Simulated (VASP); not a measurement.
Input:

```xyz
10
Lattice="2.8512 0.0000 0.0000 0.0000 4.0322 0.0000 0.0000 0.0000 25.0342" Properties=species:S:1:pos:R:3 pbc="T T T"
Al     1.4256     0.0000     8.4849
Al     1.4256     2.0161    10.5010
Al     1.4256     0.0000    12.5171
Al     1.4256     2.0161    14.5332
Al     1.4256     0.0000    16.5493
Co     0.0000     2.0161     8.4849
Co     0.0000     0.0000    10.5010
Co     0.0000     2.0161    12.5171
Co     0.0000     0.0000    14.5332
Co     0.0000     2.0161    16.5493
```

All values below come from PBE GGA, VASP's PBE PAW potentials (set 64) (plane waves; VASP 6.6.1). Numerical set-up: PREC = Normal, EDIFF = 1E-5, 400 eV cut-off, 10×7×1 Γ-centred mesh, first-order Methfessel-Paxton smearing of 0.10 eV, potentials Al Co.

**Question.** The ions are relaxed. Predict the relaxed structure.

**Answer.** 
```xyz
10
Lattice="2.8512 0.0000 0.0000 0.0000 4.0322 0.0000 0.0000 0.0000 25.0342" Properties=species:S:1:pos:R:3 pbc="T T T"
Al     1.4256     4.0322     8.3827
Al     1.4256     2.0161    10.5002
Al     1.4256     4.0322    12.5171
Al     1.4256     2.0161    14.5340
Al     1.4256     4.0322    16.6514
Co     2.8512     2.0161     8.5732
Co     2.8512     4.0322    10.5189
Co     2.8512     2.0161    12.5171
Co     0.0000     4.0322    14.5152
Co     0.0000     2.0161    16.4609
```

**Question.** How much energy does the relaxation gain?

**Answer.** The energy (σ→0) changes by -12.1 meV/atom, in 6 ionic steps.

The cell is a thin slab with vacuum, built from CoAl (CsCl type): (110) face. The run is not spin-polarised, so no magnetic state was tried.
